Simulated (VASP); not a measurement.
```yaml
crystal:
  lattice:
    - [1.53581, -2.66010, 0.00000]
    - [1.53581, 2.66010, 0.00000]
    - [0.00000, 0.00000, 3.47338]
  atoms:
    - { symbol: Mg, position: [0.00000, 0.00000, 0.00000] }
    - { symbol: B, position: [0.33333, 0.66667, 0.50000] }
    - { symbol: B, position: [0.66667, 0.33333, 0.50000] }
```

Calculation: PBEsol GGA, VASP's PBE PAW potentials (set 64) (plane waves; VASP 6.6.1). Settings: 650 eV cut-off, 10×10×8 Γ-centred mesh, first-order Methfessel-Paxton smearing of 0.10 eV, potentials Mg B.

Finite-difference elastic constants of metals are sensitive to mesh and smearing; shear constants can be off by tens of GPa.

**Question.** Give the elastic stiffness tensor with the ions relaxed (GPa, in the frame of the cell).

**Answer.** 
```
      xx    yy    zz    yz    xz   xy
--  ----  ----  ----  ----  ----  ---
xx   430  46.9  56.3   0.0   0.0  0.0
yy  46.9   430  56.3   0.0   0.0  0.0
zz  56.3  56.3   242   0.0   0.0  0.0
yz   0.0   0.0   0.0  82.4   0.0  0.0
xz   0.0   0.0   0.0   0.0  82.4  0.0
xy   0.0   0.0   0.0   0.0   0.0  192
```

**Question.** Predict the Hill bulk modulus, Hill shear modulus, Young's modulus, Poisson's ratio.

**Answer.** 
The Hill bulk modulus is 153 GPa and the Hill shear modulus is 125 GPa. The Young's modulus is 294 GPa and the Poisson's ratio comes out as 0.180.

The compound is MgB2 in the AlB2 type structure. It was relaxed first.
